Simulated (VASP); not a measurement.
VASP runs on HfN (rock salt) share one base input (PBE GGA, plane waves, VASP's PBE PAW potentials (set 64)) and change the settings named in each case.

POSCAR:
```
HfN
1
    0.0000000000     2.2600000000     2.2600000000
    2.2600000000     0.0000000000     2.2600000000
    2.2600000000     2.2600000000     0.0000000000
Hf N
1 1
Direct
  0.0000000000   0.0000000000   0.0000000000
  0.5000000000   0.5000000000   0.5000000000
```

### INCAR
```
ISMEAR = 1   ! Methfessel-Paxton
SYSTEM = HfN
LCHARG = .False.
LASPH = .True.   ! aspherical one-centre terms
EDIFF = 1E-7
ISIF = 2   ! forces and stress, cell fixed
ALGO = Normal   ! blocked Davidson
LREAL = .False.
SIGMA = 0.1   ! width (eV)
PREC = Accurate
ENCUT = 700   ! plane-wave cut-off (eV)
LMAXMIX = 6   ! l cut-off of mixed one-centre charges
GGA = PE
LWAVE = .False.
NELM = 100   ! most electronic steps
```

**KPOINTS**
```
Automatic
0
Gamma
12 12 12
0 0 0
```

POTCAR, in this order: Hf_pv N (PBE.64 set). Program: vasp_std.

```csv
change,E (eV/atom),P (GPa),−TS (eV),electronic steps
base run,-10.8848,2.45,0.0005,14
"NBANDS = 9, NEDOS = 601",-10.8838,2.48,0.0003,19
"NBANDS = 10, NEDOS = 601",-10.8848,2.45,0.0005,14
"NBANDS = 12, NEDOS = 601",-10.8848,2.45,0.0005,14
"NBANDS = 16, NEDOS = 601",-10.8848,2.45,0.0005,14
"NBANDS = 24, NEDOS = 601",-10.8848,2.45,0.0005,14
"NBANDS = 40, NEDOS = 601",-10.8848,2.45,0.0005,13
"NBANDS = 72, NEDOS = 601",-10.8848,2.45,0.0005,12
"NBANDS = 136, NEDOS = 601",-10.8848,2.45,0.0005,13
```

The compound is HfN in the rock salt structure. The cell was not relaxed at this level. The electron count is odd and the run is not spin-polarised, which forces a metal.
